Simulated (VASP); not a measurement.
# Tb3SiTe (P4mm) in VASP: a series of runs

Runs on Tb3SiTe. Level: PBE. Tasks: single point, relaxation of cell and atoms.

All numbers are computed with VASP 6.6.1; they aren't measurements. Logs are shortened: lines on timing, memory, paths and dates and some standing lists are left out, and cuts for length are marked.

## (1) The cell of the first run

It takes space group P4mm (No. 99, tetragonal). Conventional cell: a = 4.927 Å, b = 4.927 Å, c = 5.190 Å, α = 90.00°, β = 90.00°, γ = 90.00°. Tb (site symmetry 4mm) has 2 Si at 2.52 to 2.67 Å and 4 Tb at 2.69 Å within 3.3 Å. Within 3.3 Å of Tb (site symmetry 2mm) lie 2 Te at 2.48 Å and 2 Tb at 2.69 Å and 2 Si at 2.93 Å. Si (site symmetry 4mm) has 6 Tb at 2.52 to 2.93 Å within 3.3 Å. Within 3.3 Å of Te (site symmetry 4mm) lie 4 Tb at 2.48 Å.

The cell was generated, and may not be a known phase.

## (2) Single point, PBE

File INCAR:

```
ALGO = Normal
EDIFF = 1E-6
ENCUT = 500
GGA = PE
GGA_COMPAT = F
ISIF = 2
ISMEAR = 0
LASPH = T
LCHARG = F
LMAXMIX = 6
LREAL = F
LWAVE = F
NBANDS = 26
NELM = 200
PREC = Accurate
SIGMA = 0.1
```

File KPOINTS:

```
k-points
0
Gamma
  4 4 4
```

File POSCAR:

```
Tb3SiTe
1.0
    4.9270012600      0.0000000000      0.0000000000
    0.0000000000      4.9270012600      0.0000000000
    0.0000000000      0.0000000000      5.1896806700
Tb Si Te
3 1 1
Direct
    0.5000000000      0.5000000000      0.6986209300
    0.5000000000      0.0000000000      0.4897074100
    0.0000000000      0.5000000000      0.4897074100
    0.5000000000      0.5000000000      0.1844183400
    0.0000000000      0.0000000000      0.4301783300
```

Potentials or basis: VASP PAW PBE potentials, release 64 (Tb_3, Si, Te), 4f in core.

The run is started by

```bash
cat potpaw_PBE.64/Tb_3/POTCAR potpaw_PBE.64/Si/POTCAR potpaw_PBE.64/Te/POTCAR > POTCAR
mpirun -np 1 vasp_std > vasp.out
```

OUTCAR:

```text
EDIFF = 1E-6
   ENCUT = 500
   GGA = PE
   ISIF = 2
   ISMEAR = 0
   LASPH = T
   LREAL = F
   NELM = 200
   PREC = Accurate

 ion  position               nearest neighbor table
   1  0.500  0.500  0.699-   4 2.52   4 2.67   2 2.69   3 2.69   2 2.69   3 2.69
   2  0.500  0.000  0.490-   5 2.48   5 2.48   1 2.69   1 2.69   4 2.93   4 2.93   3 3.48   3 3.48
                             3 3.48   3 3.48
   3  0.000  0.500  0.490-   5 2.48   5 2.48   1 2.69   1 2.69   4 2.93   4 2.93   2 3.48   2 3.48
                             2 3.48   2 3.48
   4  0.500  0.500  0.184-   1 2.52   1 2.67   2 2.93   3 2.93   2 2.93   3 2.93
   5  0.000  0.000  0.430-   2 2.48   3 2.48   3 2.48   2 2.48

  LATTYP: Found a simple tetragonal cell.
 ALAT       =     4.9270012600
 C/A-ratio  =     1.0533142567

  Lattice vectors:

 A1 = (   4.9270012600,   0.0000000000,   0.0000000000)
 A2 = (   0.0000000000,   4.9270012600,   0.0000000000)
 A3 = (   0.0000000000,   0.0000000000,   5.1896806700)

Analysis of symmetry for initial positions (statically):
=====================================================================
 Subroutine PRICEL returns:
 Original cell was already a primitive cell.

 Routine SETGRP: Setting up the symmetry group for a
 simple tetragonal supercell.

 Subroutine GETGRP returns: Found  8 space group operations
 (whereof  8 operations were pure point group operations)
 out of a pool of 16 trial point group operations.

The static configuration has the point symmetry C_4v.

Analysis of symmetry for dynamics (positions and initial velocities):
=====================================================================
 Subroutine PRICEL returns:
 Original cell was already a primitive cell.

 Routine SETGRP: Setting up the symmetry group for a
 simple tetragonal supercell.

 Subroutine GETGRP returns: Found  8 space group operations
 (whereof  8 operations were pure point group operations)
 out of a pool of 16 trial point group operations.

The dynamic configuration has the point symmetry C_4v.

 Subroutine INISYM returns: Found  8 space group operations
 (whereof  8 operations are pure point group operations),
 and found     1 'primitive' translations

----------------------------------------------------------------------------------------
[... 90 lines left out ...]
   ENCUT  =  500.0 eV  36.75 Ry    6.06 a.u.   8.98  8.98  9.46*2*pi/ulx,y,z
   NELM   =    200;   NELMIN=  2; NELMDL= -5     # of ELM steps
   EDIFF  = 0.1E-05   stopping-criterion for ELM
   LREAL  =      F    real-space projection
   EDIFFG = 0.1E-04   stopping-criterion for IOM
   NSW    =      0    number of steps for IOM
   IBRION =     -1    ionic relax: 0-MD 1-quasi-New 2-CG
   NFREE  =      0    steps in history (QN), initial steepest desc. (CG)
   ISIF   =      2    stress and relaxation
   ISYM   =      2    0-nonsym 1-usesym 2-fastsym
   POTIM  = 0.5000    time-step for ionic-motion
   TEBEG  =    0.0;   TEEND  =   0.0 temperature during run
   PSTRESS=    0.0 pullay stress
   NELECT =      37.0000    total number of electrons
   NUPDOWN=      -1.0000    fix difference up-down
   EMIN   =  10.00;   EMAX   =-10.00  energy-range for DOS
   EFERMI =   0.00;   METHOD = LEGACY
   ISMEAR =     0;   SIGMA  =   0.10  broadening in eV -4-tet -1-fermi 0-gaus
   EFERMI_NEDOS =   21; number of points for ismear=-14 and -15
   IALGO  =     38    algorithm
   IMIX   =      4    mixing-type and parameters
     AMIX     =   0.40;   BMIX     =  1.00
     AMIX_MAG =   1.60;   BMIX_MAG =  1.00
  volume/ion in A,a.u.               =      25.20       170.03
  Fermi-wavevector in a.u.,A,eV,Ry     =   1.088195  2.056390 16.111590  1.184168
  Thomas-Fermi vector in A             =   2.224371
   LORBIT       =      0    0 simple, 1 ext, 2 COOP (PROOUT), +10 PAW based schemes
   GGA     = PE    functional components
   LHFCALC =     F    Hartree Fock is set to
   AEXX    =    0.0000 exact exchange contribution
   IVDW    =     0    specifies the selected vdW correction
   LEPSILON=     F    determine dielectric tensor
   LRPA    =     F    only Hartree local field effects (RPA)
 non-spin polarized calculation
 Gauss-broadening in eV      SIGMA  =   0.10
  energy-cutoff  :      500.00
  volume of cell :      125.98
 maximum number of plane-waves:      3240
 NGX is ok and might be reduce to    36
   NGX = 17   NGY = 17   NGZ = 19

 number of electron      36.9999999 magnetization

 Free energy of the ion-electron system (eV)
  ---------------------------------------------------
  ext. energy  EPLUGINS =         0.00000000
  ---------------------------------------------------
  free energy    TOTEN  =       -14.51962417 eV

  energy without entropy =      -14.48435671  energy(sigma->0) =      -14.50199044

 E-fermi :   5.0679     XC(G=0):  -9.9574

 val. band max:        5.0505110104   @ k =   0.2500   0.0000   0.5000
 cond. band min:       5.0831391404   @ k =   0.5000   0.0000   0.0000
 fundamental gap:      0.0326281301
 Fermi energy:         5.0678811154

 k-point     1 :       0.0000    0.0000    0.0000
  band No.  band energies     occupation
      1     -18.8759      2.00000
      2     -18.8759      2.00000
      3     -17.5692      2.00000
      4     -17.5692      2.00000
      5     -17.2518      2.00000
      6     -17.0642      2.00000
[... 511 lines left out ...]
     25       8.4234      0.00000
     26      10.4934      0.00000

------------------------ aborting loop because EDIFF is reached ----------------------------------------

  FORCE on cell =-STRESS in cart. coord.  units (eV):
  Direction    XX          YY          ZZ          XY          YZ          ZX
  --------------------------------------------------------------------------------------
  -------------------------------------------------------------------------------------
  Total       40.8749714     40.8749714      9.2401570      0.0000000      0.0000000      0.0000000
  in kB      519.8308648    519.8308648    117.5124693      0.0000000      0.0000000      0.0000000
  external PRESSURE =     385.7247330 kB  Pullay stress =       0.0000000 kB

 VOLUME and BASIS-vectors are now :
 -----------------------------------------------------------------------------
  energy-cutoff  :      500.00
  volume of cell :      125.98
      direct lattice vectors                 reciprocal lattice vectors
     4.927001260  0.000000000  0.000000000     0.202963212  0.000000000  0.000000000
     0.000000000  4.927001260  0.000000000     0.000000000  0.202963212  0.000000000
     0.000000000  0.000000000  5.189680670     0.000000000  0.000000000  0.192690083

 POSITION                                       TOTAL-FORCE (eV/Angst)
 -----------------------------------------------------------------------------------
      2.46350      2.46350      3.62562         0.000000      0.000000      1.531622
      2.46350      0.00000      2.54143         0.000000     -0.000000     -0.181944
      0.00000      2.46350      2.54143         0.000000     -0.000000     -0.181944
      2.46350      2.46350      0.95707         0.000000      0.000000      2.012805
      0.00000      0.00000      2.23249        -0.000000     -0.000000     -3.180540
 -----------------------------------------------------------------------------------
    total drift:                                0.000000      0.000000      0.000307

  FREE ENERGIE OF THE ION-ELECTRON SYSTEM (eV)
  ---------------------------------------------------
  free  energy   TOTEN  =       -14.5196241675 eV

  energy  without entropy=      -14.4843567123  energy(sigma->0) =      -14.50199044
```

stdout:

```text
POSCAR found type information on POSCAR TbSiTe
 POSCAR found :  3 types and       5 ions
 scaLAPACK will be used
 LDA part: xc-table for (Slater+PW92), standard interpolation
 POSCAR, INCAR and KPOINTS ok, starting setup
 FFT: planning ... GRIDC
 FFT: planning ... GRID_SOFT
 FFT: planning ... GRID
 WAVECAR not read
 entering main loop
```

Wall time 19 s (1 thread of Intel Xeon 6975P-C (Granite Rapids), shared host); peak memory 0.25 GiB.

What came out:

- Free energy: -14.5196 eV
- Pressure: 38.6 GPa
- Largest force: 3.181 eV/Å
- Band gap on the k mesh: zero (an odd number of electrons rules out a gap without spin polarisation)

Forces on the atoms (eV/Å):
```
Tb   0.000  0.000  1.532
Tb   0.000  0.000 -0.182
Tb   0.000  0.000 -0.182
Si   0.000  0.000  2.013
Te   0.000  0.000 -3.181
```

Levels at points of the mesh, in eV from the Fermi level:
```csv
k point,band 16,band 17,band 18,band 19,band 20,band 21,band 22,band 23
"(0.00, 0.00, 0.00)",-1.35,-0.20,-0.06,0.19,0.19,1.25,1.25,2.10
"(0.50, 0.00, 0.00)",-1.38,-0.94,-0.92,-0.31,0.02,0.60,0.92,2.45
"(0.50, 0.50, 0.00)",-1.52,-1.31,-1.31,-0.64,0.64,0.86,1.91,3.48
"(0.00, 0.00, 0.50)",-2.40,-0.21,-0.21,0.19,0.37,1.46,1.46,2.83
"(0.50, 0.00, 0.50)",-1.88,-1.84,-0.70,-0.19,0.98,1.09,1.31,2.48
"(0.50, 0.50, 0.50)",-2.36,-2.36,0.46,0.57,0.95,0.95,1.74,1.78
```

Caveat: the stress differs along the axes, from 12 to 52 GPa; spin-orbit coupling is left out, which moves the levels of the heavy elements; the 4f electrons are frozen in the core, so they carry no moment and show no levels; forces of over 1 eV/Å act on the atoms, so gaps and moduli don't describe the material at rest. Spin polarisation is off, so any magnetic state and its effect on volume and gap are missing.

## (3) Single point, PBE

This run uses another cell than the first one, of 32.54 Å³/atom.

File INCAR:

```
PREC     = Accurate       # precision mode
ENCUT    = 500            # plane-wave cutoff, eV
EDIFF    = 1E-6           # SCF threshold, eV
ISMEAR   = 0              # smearing method
SIGMA    = 0.1            # smearing width, eV
LREAL    = False          # projectors in reciprocal space
LASPH    = True           # aspherical terms in the spheres
NELM     = 200            # most SCF steps
ALGO     = Normal         # electronic algorithm
ISIF     = 2              # what is computed and relaxed
LWAVE    = False          # write WAVECAR
LCHARG   = False          # write CHGCAR
GGA      = PE             # functional
NBANDS   = 26             # bands
GGA_COMPAT= False        
LMAXMIX  = 6              # l up to which the mixer works
```

File KPOINTS:

```
regular mesh
0
Gamma
  4 4 4
```

File POSCAR:

```
Tb3SiTe
1.0
    5.3784720019      0.0000000000      0.0000000000
    0.0000000000      5.3784720019      0.0000000000
    0.0000000000      0.0000000000      5.6238824050
Tb Si Te
3 1 1
Direct
    0.5000000000      0.5000000000      0.7464052034
    0.5000000000      0.0000000000      0.3361369319
    0.0000000000      0.5000000000      0.3361369319
    0.5000000000      0.5000000000      0.2328854472
    0.0000000000      0.0000000000      0.6410679057
```

Potentials or basis: VASP PAW PBE potentials, release 64 (Tb_3, Si, Te), 4f in core.

The run is started by

```bash
cat potpaw_PBE.64/Tb_3/POTCAR potpaw_PBE.64/Si/POTCAR potpaw_PBE.64/Te/POTCAR > POTCAR
mpirun -np 1 vasp_std > vasp.out
```

Wall time 29 s (1 thread of Intel Xeon 6975P-C (Granite Rapids), shared host); peak memory 0.28 GiB.

It converged, with:

```
Free energy            : -24.4511 eV
Pressure               : 0.2 GPa
Largest force          : 0.034 eV/Å
Band gap on the k mesh : zero (an odd number of electrons rules out a gap without spin polarisation)
```

Forces on the atoms (eV/Å):
```
Tb   0.000  0.000  0.034
Tb   0.000  0.000 -0.011
Tb   0.000  0.000 -0.011
Si   0.000  0.000 -0.032
Te   0.000  0.000  0.020
```

Stress tensor (GPa, compression positive):
```
0.26 0.00 0.00
0.00 0.26 0.00
0.00 0.00 0.13
```

Levels at points of the mesh, in eV from the Fermi level:
```
           k point  band 16  band 17  band 18  band 19  band 20  band 21  band 22  band 23
(0.00, 0.00, 0.00)    -1.14    -1.14    -0.99    -0.97    -0.61     0.69     0.69     0.80
(0.50, 0.00, 0.00)    -1.41    -1.33    -0.52    -0.39     0.35     0.54     0.84     1.25
(0.50, 0.50, 0.00)    -2.24    -1.65    -0.07    -0.07     0.15     0.42     0.98     0.98
(0.00, 0.00, 0.50)    -1.24    -1.24    -0.79    -0.13    -0.09     1.05     1.05     1.54
(0.50, 0.00, 0.50)    -2.46    -1.68     0.17     0.36     0.64     0.98     1.01     1.11
(0.50, 0.50, 0.50)    -2.87    -2.87     0.37     0.53     0.84     0.84     1.04     1.07
```

Caveat: spin-orbit coupling is left out, which moves the levels of the heavy elements; the 4f electrons are frozen in the core, so they carry no moment and show no levels. Spin polarisation is off, so any magnetic state and its effect on volume and gap are missing.

## (4) Relaxation of cell and atoms, PBE

File INCAR:

```
SYSTEM = Tb3SiTe
  PREC = Accurate
  ENCUT = 500
  EDIFF = 1E-7
  ISMEAR = 0
  SIGMA = 0.1
  LREAL = .False.
  LASPH = .True.
  NELM = 200
  ALGO = Normal
  ISIF = 3
  LWAVE = .False.
  LCHARG = .False.
  GGA = PE
  IBRION = 2
  NSW = 90
  EDIFFG = -0.04
  GGA_COMPAT = .False.
  NELMIN = 4
  LMAXMIX = 6
```

File KPOINTS:

```
regular mesh
0
Gamma
  4 4 4
  0 0 0
```

File POSCAR:

```
Tb3SiTe
1.0
    4.9270012600      0.0000000000      0.0000000000
    0.0000000000      4.9270012600      0.0000000000
    0.0000000000      0.0000000000      5.1896806700
Tb Si Te
3 1 1
Direct
    0.5000000000      0.5000000000      0.6986209300
    0.5000000000      0.0000000000      0.4897074100
    0.0000000000      0.5000000000      0.4897074100
    0.5000000000      0.5000000000      0.1844183400
    0.0000000000      0.0000000000      0.4301783300
```

The run is started by

```bash
cat potpaw_PBE.64/Tb_3/POTCAR potpaw_PBE.64/Si/POTCAR potpaw_PBE.64/Te/POTCAR > POTCAR
mpirun -np 1 vasp_std > vasp.out
```

Run time: 9.2 min. Hardware: 1 thread of Intel Xeon 6975P-C (Granite Rapids), shared host; peak memory 0.26 GiB.

It converged, with:

* Free energy: -24.4492 eV
* Relaxed volume: 32.77 Å³/atom
* Relaxed cell: a = 5.391 Å, b = 5.391 Å, c = 5.638 Å, α = 90.00°, β = 90.00°, γ = 90.00°
* Space group after relaxing (to 0.1 Å): P4mm (No. 99)
* Energy gained by relaxing: 1985.9 meV/atom
* Ionic steps: 41
* Pressure after relaxing: 0.0 GPa
* Largest force after relaxing: 0.039 eV/Å
* Band gap on the k mesh: zero (an odd number of electrons rules out a gap without spin polarisation)

Forces in eV/Å, atoms in the order of the input:
```
Tb   0.000  0.000  0.039
Tb   0.000  0.000 -0.027
Tb   0.000  0.000 -0.027
Si   0.000  0.000 -0.012
Te   0.000  0.000  0.028
```

The path:
```
step  energy change (eV)  largest force (eV/Å)  pressure (GPa)  volume (Å³)
   1              0.0000                3.1806           38.57       125.98
   3             -7.1859                2.2275           -0.05       194.39
   5             -7.4920                1.2294            0.04       194.83
   7             -7.9613                2.8688            0.06       200.46
   9             -8.9498                0.7048           -2.41       213.04
  11             -9.2339                0.9707            1.24       188.22
  13             -9.5134                0.6095            2.35       175.18
  15             -9.5240                0.6303            2.08       176.85
  17             -9.5861                0.3842           -0.17       184.84
  19             -9.6135                0.3972           -0.36       185.37
  21             -9.6176                0.4001           -0.45       185.63
  23             -9.6458                0.3921           -0.28       183.67
  25             -9.7194                0.3061            0.46       175.01
  27             -9.7404                0.3472           -0.44       175.31
  29             -9.7608                0.2833           -0.23       173.89
  31             -9.8345                0.4108            0.74       163.75
  33             -9.8553                0.4720            0.65       163.05
  35             -9.8810                0.5252            0.40       162.46
  37             -9.9213                0.0546           -0.74       166.59
  39             -9.9264                0.0661           -0.48       165.50
  41             -9.9296                0.0390           -0.02       163.83
```

Final structure:
```
CELL_PARAMETERS angstrom
5.39055 0.00000 0.00000
0.00000 5.39055 0.00000
0.00000 0.00000 5.63811
ATOMIC_POSITIONS crystal
Tb 0.50000 0.50000 0.74586
Tb 0.50000 0.00000 0.33777
Tb 0.00000 0.50000 0.33777
Si 0.50000 0.50000 0.23231
Te 0.00000 0.00000 0.63893
```

Levels at points of the mesh, in eV from the Fermi level:
```
           k point  band 16  band 17  band 18  band 19  band 20  band 21  band 22
(0.00, 0.00, 0.00)    -1.13    -1.13    -0.98    -0.96    -0.62     0.70     0.70
(0.50, 0.00, 0.00)    -1.40    -1.33    -0.51    -0.38     0.32     0.55     0.84
(0.50, 0.50, 0.00)    -2.21    -1.63    -0.07    -0.07     0.14     0.41     0.98
(0.00, 0.00, 0.50)    -1.24    -1.24    -0.78    -0.13    -0.10     1.05     1.05
(0.50, 0.00, 0.50)    -2.45    -1.67     0.17     0.35     0.65     0.98     1.00
(0.50, 0.50, 0.50)    -2.84    -2.84     0.36     0.53     0.85     0.85     1.08
```

Caveat: the volume moved by over 15 % at a fixed basis, so the end points are rough; spin-orbit coupling is left out, which moves the levels of the heavy elements; the 4f electrons are frozen in the core, so they carry no moment and show no levels.

## (5) Overview

```tsv
task	cell	gap on the mesh (eV)	pressure (GPa)	largest force (eV/Å)
single point	a = 4.927, b = 4.927, c = 5.190 Å, 5 atoms, atomic positions A	none	38.6	3.18
single point	a = 5.378, b = 5.378, c = 5.624 Å, 5 atoms, atomic positions B	none	0.2	0.03
relaxation of cell and atoms	relaxed from a = 4.927, b = 4.927, c = 5.190 Å, 5 atoms, atomic positions A	none	0.0	0.04
```

Alike in all rows: level PBE; potentials or basis VASP PAW PBE potentials, release 64 (Tb_3, Si, Te), 4f in core; no spin polarisation; k mesh 4 × 4 × 4; cutoff (eV) 500; smearing gaussian 0.1 eV.

Caveats: spin-orbit coupling is left out, which moves the levels of the heavy elements; the 4f electrons are frozen in the core, so they carry no moment and show no levels; the stress differs along the axes, from 12 to 52 GPa (at least some runs); forces of over 1 eV/Å act on the atoms, so gaps and moduli don't describe the material at rest (at least some runs); the volume moved by over 15 % at a fixed basis, so the end points are rough (at least some runs).

Total energies depend on the potentials used, so only differences within one code and one set of settings carry meaning.

The gap in the log of VASP goes by the Fermi energy; the results here count the filled bands.